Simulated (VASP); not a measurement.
Calculation: PBE GGA, VASP's PBE PAW potentials (set 64) (plane waves; VASP).

A VASP calculation is set up with these files.

INCAR:
```
ALGO  =  Fast
EDIFF  =  1E-5
EDIFFG  =  -0.03
ENCUT  =  400
GGA  =  PE
IBRION  =  2
ISIF  =  2
ISMEAR  =  0
ISYM  =  0
LASPH  =  .TRUE.
LCHARG  =  .FALSE.
LMAXMIX  =  4
LREAL  =  Auto
LWAVE  =  .TRUE.
NELECT  =  252.0
NELM  =  100
NELMIN  =  4
NSW  =  60
PREC  =  Normal
SIGMA  =  0.05
SYSTEM  =  Ga31P32
```

KPOINTS:
```
Automatic mesh
0
Gamma
1 1 1
0 0 0
```

File POSCAR:
```
Ga31P32
1.0
 11.0671092084   0.0000000000   0.0000000000
  0.0000000000  11.0671092084   0.0000000000
  0.0000000000   0.0000000000  11.0671092084
Ga P
31 32
Cart
  5.5335546042   0.0000000000   0.0000000000
  8.3003319063   2.7667773021   0.0000000000
  8.3003319063   0.0000000000   2.7667773021
  0.0000000000   0.0000000000   0.0000000000
  2.7667773021   2.7667773021   0.0000000000
  5.5335546042   5.5335546042   0.0000000000
  8.3003319063   8.3003319063   0.0000000000
  2.7667773021   0.0000000000   2.7667773021
  5.5335546042   2.7667773021   2.7667773021
  8.3003319063   5.5335546042   2.7667773021
  5.5335546042   0.0000000000   5.5335546042
  8.3003319063   2.7667773021   5.5335546042
  8.3003319063   0.0000000000   8.3003319063
  0.0000000000   5.5335546042   0.0000000000
  2.7667773021   8.3003319063   0.0000000000
  0.0000000000   2.7667773021   2.7667773021
  2.7667773021   5.5335546042   2.7667773021
  5.5335546042   8.3003319063   2.7667773021
  0.0000000000   0.0000000000   5.5335546042
  2.7667773021   2.7667773021   5.5335546042
  8.3003319063   8.3003319063   5.5335546042
  2.7667773021   0.0000000000   8.3003319063
  5.5335546042   2.7667773021   8.3003319063
  8.3003319063   5.5335546042   8.3003319063
  0.0000000000   8.3003319063   2.7667773021
  0.0000000000   5.5335546042   5.5335546042
  2.7667773021   8.3003319063   5.5335546042
  0.0000000000   2.7667773021   8.3003319063
  2.7667773021   5.5335546042   8.3003319063
  5.5335546042   8.3003319063   8.3003319063
  0.0000000000   8.3003319063   8.3003319063
  6.9169432552   1.3833886510   1.3833886510
  9.6837205574   4.1501659532   1.3833886510
  9.6837205574   1.3833886510   4.1501659532
  1.3833886510   1.3833886510   1.3833886510
  4.1501659532   4.1501659532   1.3833886510
  6.9169432552   6.9169432552   1.3833886510
  9.6837205574   9.6837205574   1.3833886510
  4.1501659532   1.3833886510   4.1501659532
  6.9216799780   4.1976106503   4.1905055662
  9.6837205574   6.9169432552   4.1501659532
  6.9169432552   1.3833886510   6.9169432552
  9.6837205574   4.1501659532   6.9169432552
  9.6837205574   1.3833886510   9.6837205574
  1.3833886510   6.9169432552   1.3833886510
  4.1501659532   9.6837205574   1.3833886510
  1.3833886510   4.1501659532   4.1501659532
  4.1609010491   6.9363217635   4.1542607836
  6.9169432552   9.6837205574   4.1501659532
  1.3833886510   1.3833886510   6.9169432552
  4.1624947128   4.1977213214   6.9337541941
  6.9115535731   6.8889656032   6.9560986876
  9.6837205574   9.6837205574   6.9169432552
  4.1501659532   1.3833886510   9.6837205574
  6.9169432552   4.1501659532   9.6837205574
  9.6837205574   6.9169432552   9.6837205574
  1.3833886510   9.6837205574   4.1501659532
  1.3833886510   6.9169432552   6.9169432552
  4.1501659532   9.6837205574   6.9169432552
  1.3833886510   4.1501659532   9.6837205574
  4.1501659532   6.9169432552   9.6837205574
  6.9169432552   9.6837205574   9.6837205574
  1.3833886510   9.6837205574   9.6837205574
```

POTCAR, in this order: Ga P (PBE.64 set). Program: vasp_gam.

What VASP printed:

### OSZICAR
```
...
RMM:   4    -0.282918788654E+03    0.89081E-05   -0.17933E-05   197   0.926E-03
   4 F= -.28291879E+03 E0= -.28288032E+03  d E =-.102418E+00
       N       E                     dE             d eps       ncg     rms          rms(c)
DAV:   1    -0.282928680834E+03   -0.98833E-02   -0.25207E-01   328   0.893E-01    0.289E-01
RMM:   2    -0.282930212665E+03   -0.15318E-02   -0.16885E-02   316   0.285E-01    0.130E-01
RMM:   3    -0.282930629522E+03   -0.41686E-03   -0.33345E-03   321   0.127E-01    0.152E-01
RMM:   4    -0.282930303828E+03    0.32569E-03   -0.69608E-04   331   0.583E-02    0.652E-02
RMM:   5    -0.282930269711E+03    0.34116E-04   -0.17431E-04   320   0.291E-02    0.358E-02
RMM:   6    -0.282930277628E+03   -0.79170E-05   -0.12309E-04   304   0.181E-02    0.237E-02
RMM:   7    -0.282930270864E+03    0.67643E-05   -0.21437E-05   202   0.902E-03
   5 F= -.28293027E+03 E0= -.28289178E+03  d E =-.114822E-01
       N       E                     dE             d eps       ncg     rms          rms(c)
DAV:   1    -0.282923288523E+03    0.69891E-02   -0.16341E+00   332   0.227E+00    0.743E-01
RMM:   2    -0.282933106635E+03   -0.98181E-02   -0.11022E-01   316   0.728E-01    0.314E-01
RMM:   3    -0.282935801890E+03   -0.26953E-02   -0.21899E-02   322   0.324E-01    0.365E-01
RMM:   4    -0.282933921422E+03    0.18805E-02   -0.44411E-03   331   0.148E-01    0.169E-01
RMM:   5    -0.282933719192E+03    0.20223E-03   -0.11160E-03   325   0.743E-02    0.103E-01
RMM:   6    -0.282933731427E+03   -0.12234E-04   -0.86498E-04   317   0.479E-02    0.456E-02
RMM:   7    -0.282933722227E+03    0.91997E-05   -0.17064E-04   318   0.241E-02    0.318E-02
RMM:   8    -0.282933700877E+03    0.21350E-04   -0.34122E-05   224   0.115E-02    0.182E-02
RMM:   9    -0.282933697949E+03    0.29278E-05   -0.12117E-04   313   0.138E-02    0.946E-03
RMM:  10    -0.282933695666E+03    0.22835E-05   -0.10771E-05   188   0.708E-03
   6 F= -.28293370E+03 E0= -.28289516E+03  d E =-.149070E-01
       N       E                     dE             d eps       ncg     rms          rms(c)
DAV:   1    -0.282935048651E+03   -0.13507E-02   -0.27046E-01   316   0.924E-01    0.298E-01
RMM:   2    -0.282936718865E+03   -0.16702E-02   -0.18284E-02   316   0.296E-01    0.137E-01
RMM:   3    -0.282937116174E+03   -0.39731E-03   -0.35306E-03   320   0.131E-01    0.152E-01
RMM:   4    -0.282936794572E+03    0.32160E-03   -0.74256E-04   332   0.604E-02    0.681E-02
RMM:   5    -0.282936755819E+03    0.38753E-04   -0.20242E-04   319   0.307E-02    0.331E-02
RMM:   6    -0.282936768517E+03   -0.12698E-04   -0.12150E-04   308   0.185E-02    0.246E-02
RMM:   7    -0.282936760664E+03    0.78532E-05   -0.20793E-05   202   0.909E-03
   7 F= -.28293676E+03 E0= -.28289823E+03  d E =-.179720E-01
       N       E                     dE             d eps       ncg     rms          rms(c)
DAV:   1    -0.282943676446E+03   -0.69079E-02   -0.58749E-01   336   0.120E+00    0.309E-01
RMM:   2    -0.282946536426E+03   -0.28600E-02   -0.31129E-02   316   0.359E-01    0.104E-01
RMM:   3    -0.282947305798E+03   -0.76937E-03   -0.61603E-03   324   0.163E-01    0.150E-01
RMM:   4    -0.282947102226E+03    0.20357E-03   -0.11793E-03   337   0.710E-02    0.984E-02
RMM:   5    -0.282947044950E+03    0.57276E-04   -0.19577E-04   319   0.324E-02    0.747E-02
RMM:   6    -0.282947021709E+03    0.23241E-04   -0.20934E-04   304   0.224E-02    0.319E-02
RMM:   7    -0.282947018402E+03    0.33063E-05   -0.64237E-05   261   0.129E-02
   8 F= -.28294702E+03 E0= -.28290849E+03  d E =-.102577E-01
       N       E                     dE             d eps       ncg     rms          rms(c)
DAV:   1    -0.282938789338E+03    0.82324E-02   -0.25480E+00   330   0.250E+00    0.680E-01
RMM:   2    -0.282951391430E+03   -0.12602E-01   -0.13897E-01   316   0.754E-01    0.205E-01
RMM:   3    -0.282954802818E+03   -0.34114E-02   -0.28204E-02   325   0.344E-01    0.294E-01
RMM:   4    -0.282954163976E+03    0.63884E-03   -0.50333E-03   340   0.149E-01    0.214E-01
RMM:   5    -0.282953908159E+03    0.25582E-03   -0.85287E-04   324   0.686E-02    0.161E-01
RMM:   6    -0.282953788908E+03    0.11925E-03   -0.10095E-03   320   0.491E-02    0.491E-02
RMM:   7    -0.282953828120E+03   -0.39212E-04   -0.29763E-04   317   0.282E-02    0.406E-02
RMM:   8    -0.282953812735E+03    0.15385E-04   -0.63821E-05   252   0.144E-02    0.298E-02
RMM:   9    -0.282953783037E+03    0.29697E-04   -0.98988E-05   291   0.129E-02    0.934E-03
RMM:  10    -0.282953785303E+03   -0.22655E-05   -0.21759E-05   203   0.773E-03
   9 F= -.28295379E+03 E0= -.28291525E+03  d E =-.170246E-01
       N       E                     dE             d eps       ncg     rms          rms(c)
DAV:   1    -0.282954263471E+03   -0.48043E-03   -0.85200E-01   352   0.138E+00    0.351E-01
RMM:   2    -0.282958261142E+03   -0.39977E-02   -0.44224E-02   316   0.411E-01    0.968E-02
RMM:   3    -0.282959188439E+03   -0.92730E-03   -0.86581E-03   328   0.184E-01    0.126E-01
RMM:   4    -0.282959203281E+03   -0.14843E-04   -0.14292E-03   345   0.777E-02    0.115E-01
RMM:   5    -0.282959119083E+03    0.84199E-04   -0.24771E-04   308   0.344E-02    0.841E-02
RMM:   6    -0.282959090116E+03    0.28967E-04   -0.47423E-04   321   0.297E-02    0.225E-02
RMM:   7    -0.282959090296E+03   -0.17998E-06   -0.46320E-05   245   0.142E-02
  10 F= -.28295909E+03 E0= -.28292054E+03  d E =-.530499E-02
       N       E                     dE             d eps       ncg     rms          rms(c)
DAV:   1    -0.282958756922E+03    0.33319E-03   -0.81358E-02   360   0.426E-01    0.113E-01
RMM:   2    -0.282959143250E+03   -0.38633E-03   -0.44632E-03   316   0.129E-01    0.336E-02
RMM:   3    -0.282959247522E+03   -0.10427E-03   -0.93787E-04   331   0.593E-02    0.417E-02
RMM:   4    -0.282959244829E+03    0.26931E-05   -0.15058E-04   303   0.251E-02    0.343E-02
RMM:   5    -0.282959236476E+03    0.83529E-05   -0.27510E-05   214   0.116E-02
  11 F= -.28295924E+03 E0= -.28292068E+03  d E =-.545117E-02
       N       E                     dE             d eps       ncg     rms          rms(c)
DAV:   1    -0.282960923787E+03   -0.16790E-02   -0.17535E-01   352   0.750E-01    0.254E-01
RMM:   2    -0.282961974386E+03   -0.10506E-02   -0.12232E-02   316   0.243E-01    0.885E-02
RMM:   3    -0.282962223362E+03   -0.24898E-03   -0.22638E-03   320   0.107E-01    0.100E-01
RMM:   4    -0.282962088780E+03    0.13458E-03   -0.49966E-04   336   0.493E-02    0.532E-02
RMM:   5    -0.282962060786E+03    0.27994E-04   -0.14039E-04   314   0.253E-02    0.202E-02
RMM:   6    -0.282962065952E+03   -0.51660E-05   -0.71204E-05   292   0.151E-02
  12 F= -.28296207E+03 E0= -.28292351E+03  d E =-.282948E-02
       N       E                     dE             d eps       ncg     rms          rms(c)
DAV:   1    -0.282962062545E+03   -0.17592E-05   -0.37039E-04   360   0.357E-02    0.151E-02
RMM:   2    -0.282962066055E+03   -0.35102E-05   -0.41372E-05   244   0.132E-02    0.894E-03
RMM:   3    -0.282962066160E+03   -0.10482E-06   -0.87759E-06   172   0.631E-03    0.686E-03
RMM:   4    -0.282962065800E+03    0.35936E-06   -0.17920E-06   161   0.295E-03
  13 F= -.28296207E+03 E0= -.28292351E+03  d E =-.282932E-02
       N       E                     dE             d eps       ncg     rms          rms(c)
DAV:   1    -0.282962495551E+03   -0.42939E-03   -0.25914E-02   328   0.293E-01    0.903E-02
RMM:   2    -0.282962641452E+03   -0.14590E-03   -0.17236E-03   316   0.907E-02    0.267E-02
RMM:   3    -0.282962680954E+03   -0.39502E-04   -0.34911E-04   330   0.409E-02    0.335E-02
RMM:   4    -0.282962670428E+03    0.10526E-04   -0.63569E-05   286   0.179E-02    0.220E-02
RMM:   5    -0.282962665793E+03    0.46347E-05   -0.14888E-05   190   0.867E-03
  14 F= -.28296267E+03 E0= -.28292411E+03  d E =-.599993E-03
```

OUTCAR:
```
------------------------ aborting loop because EDIFF is reached ----------------------------------------
  FORCE on cell =-STRESS in cart. coord.  units (eV):
  Direction    XX          YY          ZZ          XY          YZ          ZX
  --------------------------------------------------------------------------------------
  Total      -10.7681987    -10.7514779    -10.7690195     -0.0139650     -0.0152662     -0.0404497
  in kB      -12.7277330    -12.7079695    -12.7287031     -0.0165062     -0.0180443     -0.0478105
  external PRESSURE =     -12.7214685 kB  Pullay stress =       0.0000000 kB
  volume of cell :     1355.51
      direct lattice vectors                 reciprocal lattice vectors
    11.067109208  0.000000000  0.000000000     0.090357832  0.000000000  0.000000000
     0.000000000 11.067109208  0.000000000     0.000000000  0.090357832  0.000000000
     0.000000000  0.000000000 11.067109208     0.000000000  0.000000000  0.090357832
  FREE ENERGIE OF THE ION-ELECTRON SYSTEM (eV)
  ---------------------------------------------------
  free  energy   TOTEN  =      -282.9626657934 eV

  energy  without entropy=     -282.8855494606  energy(sigma->0) =     -282.92410763

 reached required accuracy - stopping structural energy minimisation
```
(Selected blocks of OUTCAR.)

**CONTCAR**
```
Ga31P32
   1.00000000000000
    11.0671092083999998    0.0000000000000000    0.0000000000000000
     0.0000000000000000   11.0671092083999998    0.0000000000000000
     0.0000000000000000    0.0000000000000000   11.0671092083999998
  Ga              P
    31    32
Direct
     0.5000397420325353    0.0004252031641259    0.0001923741344215
     0.7492648808985801    0.2506512907596261    0.0000046328806634
     0.7493907480362234    0.9994669360821508    0.2511480479516308
     0.0000337720504754    0.0001235725518690    0.0001034629882696
     0.2508668673117765    0.2507668715913580    0.0007754031196700
     0.4999552845792990    0.5001377001073881    0.0002065883844658
     0.7493013747505735    0.7493872471778739    0.0006019881910983
     0.2508638202597672    0.0009957562080058    0.2509491746660047
     0.5024131012410469    0.2534266085617341    0.2534375156280649
     0.7466074849859053    0.4977686858354399    0.2534263721612438
     0.4999902542110124    0.0001854952355994    0.5001367639231866
     0.7466978693845940    0.2536199406615816    0.4979232955345509
     0.7491471010851499    0.0008265492101350    0.7492972760824761
     0.9999912378620405    0.4998892196027316    0.0002277180922326
     0.2507529764441309    0.7496088684974886    0.9998237060980736
     0.0006859975033283    0.2507475458164596    0.2509406623921638
     0.2530901930724995    0.5019696750631235    0.2530835078191093
     0.4979533580985783    0.7468886428580317    0.2531996606411684
     0.9999701690310113    0.0003583496575740    0.4999326569702935
     0.2532251176132192    0.2532317373788465    0.5022229471347965
     0.7470895823508663    0.7470778623468545    0.5020945760698914
     0.2508913766425535    0.9994516591191259    0.7492822353072323
     0.4980150516952016    0.2532476864053630    0.7469173802955449
     0.7467557095917958    0.5020490602099137    0.7469962922625752
     0.9993499087789535    0.7495316150521744    0.2510370869085190
     0.0000496809799195    0.5000654236883945    0.5001654372040362
     0.2531340199015974    0.7468579235915024    0.4978520244128528
     0.9997075327955108    0.2507175492393145    0.7492784188890361
     0.2533209019610185    0.4977225187133423    0.7468907981971459
     0.5021731068516067    0.7468741966726592    0.7470239037629188
     0.0004607433025641    0.7493474796436518    0.7492142635558879
     0.6255258341229730    0.1252471091546984    0.1257642965219506
     0.8747503252667682    0.3745067433907242    0.1256426211518147
     0.8746602473880255    0.1256139001817518    0.3746793070371740
     0.1251270079643964    0.1252492225404132    0.1252533078622950
     0.3755000804184690    0.3752988196054257    0.1260819948364389
     0.6247108012547546    0.6246871807334838    0.1260337568117740
     0.8748319718459362    0.8751007006123004    0.1253307372622122
     0.3755093391697837    0.1261941142948648    0.3754952972780625
     0.6191981488723479    0.3808591454347146    0.3808764041146476
     0.8740830435320863    0.6246247817345464    0.3754539225773951
     0.6246509961801194    0.1261681525409698    0.6245873767290108
     0.8741519113704578    0.3754267400258735    0.6248029922334399
     0.8748450705318581    0.1252986554145031    0.8750133021616671
     0.1251217629558583    0.6257060411914334    0.1254633992475775
     0.3746116925585784    0.8751019978003086    0.1255365578935317
     0.1259849117063073    0.3753916731465553    0.3755242989191864
     0.3801418805557242    0.6196859668337302    0.3801290087097129
     0.6245784370654242    0.8741415970901282    0.3755261169700619
     0.1254534343385248    0.1252660957132976    0.6255081773459683
     0.3805730611611893    0.3803952572153085    0.6196233076193295
     0.6199632023513789    0.6200188115523364    0.6198396628339731
     0.8747715301090881    0.8751126734078946    0.6255697672454721
     0.3744807949702998    0.1254153711343919    0.8748056181131645
     0.6246522110992361    0.3753240085821192    0.8744341984720159
     0.8747992680499090    0.6256099602132308    0.8748504339111270
     0.1253162740627275    0.8750526634247395    0.3745469689950192
     0.1260046275668598    0.6246524187215360    0.6247220499045328
     0.3754682319045197    0.8740335223659453    0.6246319313330689
     0.1253992300927380    0.3744444804707697    0.8749237334708351
     0.3752641559672862    0.6247296515639165    0.8742864418072178
     0.6255494063318434    0.8750240043217746    0.8749011325460887
     0.1251571439311993    0.8750066688828739    0.8748477064250060
```

File OUTCAR:
```
 val. band max:        2.5015642661   @ k =   0.0000   0.0000   0.0000

 cond. band min:       3.0485456197   @ k =   0.0000   0.0000   0.0000


 Fermi energy:         3.0342877379

 k-point     1 :       0.0000    0.0000    0.0000
  band No.  band energies     occupation
      1      -9.2440      2.00000
      2      -8.3507      2.00000
      3      -8.3498      2.00000
      4      -8.3334      2.00000
      5      -8.3323      2.00000
      6      -8.3303      2.00000
      7      -8.2169      2.00000
      8      -7.6225      2.00000
      9      -7.6219      2.00000
     10      -7.6209      2.00000
     11      -7.6194      2.00000
     12      -7.6188      2.00000
     13      -7.6085      2.00000
     14      -7.6077      2.00000
     15      -7.6063      2.00000
     16      -7.5937      2.00000
     17      -7.5910      2.00000
     18      -7.5895      2.00000
     19      -7.5658      2.00000
     20      -7.3743      2.00000
     21      -7.3739      2.00000
     22      -7.3738      2.00000
     23      -6.9154      2.00000
     24      -6.6849      2.00000
     25      -6.6830      2.00000
     26      -6.6812      2.00000
     27      -6.6011      2.00000
     28      -6.6002      2.00000
     29      -6.5994      2.00000
     30      -6.4072      2.00000
     31      -6.4070      2.00000
     32      -6.4062      2.00000
     33      -3.6586      2.00000
     34      -3.6569      2.00000
     35      -3.6563      2.00000
     36      -3.4758      2.00000
     37      -3.4563      2.00000
     38      -3.4560      2.00000
     39      -3.4558      2.00000
     40      -3.4448      2.00000
     41      -3.4439      2.00000
     42      -3.4424      2.00000
     43      -3.4397      2.00000
     44      -3.4382      2.00000
     45      -2.9749      2.00000
     46      -2.4163      2.00000
     47      -2.4162      2.00000
     48      -2.3980      2.00000
     49      -2.3968      2.00000
     50      -2.3960      2.00000
     51      -2.3900      2.00000
...
```

The cell is charged, with a uniform compensating background. The supercell is sampled at Γ alone, which is coarse: total energies, pressure and levels can be off, energies of defects by several tenths of an eV.

The cell is a supercell with a defect, built from GaP (zinc blende): vac_Ga, charge +1. The run is not spin-polarised, so no state with unpaired spins was tried. The printed "val. band max" and "cond. band min" don't bound a band gap: three nearly degenerate levels at 3.05 eV share two electrons through the smearing, so the "cond. band min" is a partly filled level.
